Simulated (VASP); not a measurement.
All values below come from PBEsol GGA, VASP's PBE PAW potentials (set 64) (plane waves; VASP).

A VASP calculation is set up with these files.

**KPOINTS**
```
k-points along high-symmetry lines
8
Line-mode
Reciprocal
  0.000000   0.000000   0.000000 ! GAMMA
 -0.500000   0.500000   0.000000 ! Y

 -0.500000   0.500000   0.000000 ! Y
 -0.337048   0.662952   0.000000 ! C_0

  0.337048   0.337048   0.000000 ! SIGMA_0
  0.000000   0.000000   0.000000 ! GAMMA

  0.000000   0.000000   0.000000 ! GAMMA
  0.000000   0.000000   0.500000 ! Z

  0.000000   0.000000   0.500000 ! Z
  0.337048   0.337048   0.500000 ! A_0

 -0.337048   0.662952   0.500000 ! E_0
 -0.500000   0.500000   0.500000 ! T

 -0.500000   0.500000   0.500000 ! T
 -0.500000   0.500000   0.000000 ! Y

  0.000000   0.000000   0.000000 ! GAMMA
 -0.000000   0.500000   0.000000 ! S

 -0.000000   0.500000   0.000000 ! S
 -0.000000   0.500000   0.500000 ! R

 -0.000000   0.500000   0.500000 ! R
  0.000000   0.000000   0.500000 ! Z

  0.000000   0.000000   0.500000 ! Z
 -0.500000   0.500000   0.500000 ! T
```

### POSCAR
```
Ga
1
    2.2039655377    -3.8035226842    -0.0000000000
    2.2039655377     3.8035226842     0.0000000000
    0.0000000000    -0.0000000000     4.5379182923
Ga
4
Direct
  0.1556577623   0.8443422377   0.9177436521
  0.3443422377   0.6556577623   0.4177436521
  0.6556577623   0.3443422377   0.5822563479
  0.8443422377   0.1556577623   0.0822563479
```

### INCAR
```
# general
SYSTEM  = Ga
PREC    = Accurate
ENCUT   = 520
LREAL   = F
LASPH   = T
ICHARG  = 11

# electronic loop
EDIFF   = 1E-7
NELM    = 100
ALGO    = Normal
LMAXMIX = 4

# smearing
ISMEAR  = 0
SIGMA   = 0.05

# functional
GGA     = PS

# output
LWAVE   = F
LCHARG  = F
LORBIT  = 11
```

POTCAR, in this order: Ga_d (PBE.64 set). Program: vasp_std. Read from the step before: CHGCAR.

The resulting files:

OSZICAR:
```
       N       E                     dE             d eps       ncg     rms          rms(c)
DAV:   1     0.356356857468E+03    0.35636E+03   -0.26461E+04  5523   0.322E+03
DAV:   2     0.299328187018E+02   -0.32642E+03   -0.32119E+03  5654   0.571E+02
DAV:   3    -0.100900598997E+02   -0.40023E+02   -0.39447E+02  6079   0.154E+02
DAV:   4    -0.113277712394E+02   -0.12377E+01   -0.12192E+01  6353   0.304E+01
DAV:   5    -0.113528035563E+02   -0.25032E-01   -0.24990E-01  6509   0.439E+00
DAV:   6    -0.113541167262E+02   -0.13132E-02   -0.13131E-02  8001   0.905E-01
DAV:   7    -0.113541303001E+02   -0.13574E-04   -0.13574E-04  6726   0.910E-02
DAV:   8    -0.113541307949E+02   -0.49485E-06   -0.49560E-06  7961   0.161E-02
DAV:   9    -0.113541307992E+02   -0.42219E-08   -0.36075E-08  4213   0.165E-03
   1 F= -.11354131E+02 E0= -.11352962E+02  d E =-.233804E-02
```

### OUTCAR
```
 val. band max:        5.1007252246   @ k =   0.0000   0.0000   0.4286

 cond. band min:       5.1510099216   @ k =  -0.5000   0.5000   0.3571



 k-point     1 :       0.0000    0.0000    0.0000
  band No.  band energies     occupation
      1     -10.0145      2.00000
      2      -9.9959      2.00000
      3      -9.9507      2.00000
      4      -9.9395      2.00000
      5      -9.9381      2.00000
      6      -9.9035      2.00000
      7      -9.8445      2.00000
      8      -9.7821      2.00000
      9      -9.7442      2.00000
     10      -9.7357      2.00000
     11      -9.7246      2.00000
     12      -9.7215      2.00000
     13      -9.6973      2.00000
     14      -9.6698      2.00000
     15      -9.6313      2.00000
     16      -9.5804      2.00000
     17      -9.5305      2.00000
     18      -9.5226      2.00000
     19      -9.4811      2.00000
     20      -9.4157      2.00000
     21      -6.1301      2.00000
     22       0.7833      2.00000
     23       1.1796      2.00000
     24       3.4699      2.00000
     25       3.7417      2.00000
     26       4.3255      2.00000
     27       6.0789      0.00000
     28       6.1574      0.00000
     29       6.3239      0.00000
     30      10.4258      0.00000
     31      10.5321      0.00000

 k-point     2 :      -0.0714    0.0714    0.0000
  band No.  band energies     occupation
      1     -10.0174      2.00000
      2      -9.9939      2.00000
      3      -9.9480      2.00000
      4      -9.9459      2.00000
      5      -9.9366      2.00000
      6      -9.9057      2.00000
      7      -9.8492      2.00000
      8      -9.7854      2.00000
      9      -9.7618      2.00000
     10      -9.7514      2.00000
     11      -9.7034      2.00000
     12      -9.6978      2.00000
     13      -9.6926      2.00000
     14      -9.6696      2.00000
     15      -9.6260      2.00000
     16      -9.5851      2.00000
     17      -9.5303      2.00000
     18      -9.5240      2.00000
...
```

The density is held fixed in this step, so its total energy and stress have no physical meaning.

The crystal is Ga in the alpha structure, a metal. The band edges printed in the OUTCAR come only from the k-points on this path, so the distance between them is not a band gap. It was relaxed first.
